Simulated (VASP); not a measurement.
Method: PBE GGA, VASP's PBE PAW potentials (set 64) (plane waves; VASP 6.6.1).

VASP ran on this input.

### KPOINTS
```
Automatic mesh
0
gamma
  12 12 12
```

**INCAR**
```
ALGO = Normal
EDIFF = 1E-6
EDIFFG = -0.02
ENCUT = 500
GGA = PE
IBRION = 2
ISIF = 3
ISMEAR = 1
LASPH = .TRUE.
LCHARG = .FALSE.
LMAXMIX = 6
LREAL = .FALSE.
LWAVE = .FALSE.
NELM = 100
NSW = 40
PREC = Accurate
PSTRESS = 450
SIGMA = 0.1
SYSTEM = HgS
```

### POSCAR
```
HgS
1.0
  0.0000000000   2.6563754396   2.6563754396
  2.6563754396   0.0000000000   2.6563754396
  2.6563754396   2.6563754396   0.0000000000
Hg S
1 1
Cart
  0.0000000000   0.0000000000   0.0000000000
  1.3281877198   1.3281877198   1.3281877198
```

POTCAR, in this order: Hg S (PBE.64 set). Program: vasp_std.

Unless said otherwise, spin-orbit coupling is left out, though it shifts the bands of the heavy elements here.

Question: Estimate the energy per atom (σ→0) and band gap (on the k-mesh).

Answer: 
| Quantity | Result |
|---|---|
| energy per atom (σ→0) | -1.460 eV/atom |
| band gap (on the k-mesh) | none (metal, semimetal or under 0.01 eV) |

### OSZICAR
```
...
DAV:   7    -0.292828590745E+01    0.25685E-01   -0.38491E-01  1932   0.557E+00    0.376E+00
DAV:   8    -0.292048532812E+01    0.78006E-02   -0.55140E-02  2077   0.367E+00    0.563E-01
DAV:   9    -0.292022029773E+01    0.26503E-03   -0.63713E-03  2077   0.111E+00    0.142E-01
DAV:  10    -0.292023811534E+01   -0.17818E-04   -0.19467E-04  2092   0.215E-01    0.492E-02
DAV:  11    -0.292025012559E+01   -0.12010E-04   -0.17295E-05  2047   0.384E-02    0.965E-03
DAV:  12    -0.292025248748E+01   -0.23619E-05   -0.31178E-06  2112   0.219E-02    0.390E-03
DAV:  13    -0.292025264150E+01   -0.15403E-06   -0.51900E-07  1404   0.972E-03
   1 F= 0.76090667E+01 E0= 0.76090176E+01  d E =0.760907E+01
```

The compound is HgS in the zinc blende structure, metacinnabar; cinnabar is the stable form at ambient pressure. At the pressure of this run, zinc blende is a hypothetical phase, held by symmetry. It was relaxed first under an external pressure of 45 GPa. With PSTRESS set, F and E0 in the last line of OSZICAR include the pressure–volume term, so they are enthalpies per cell; the energy per atom in the table leaves that term out.
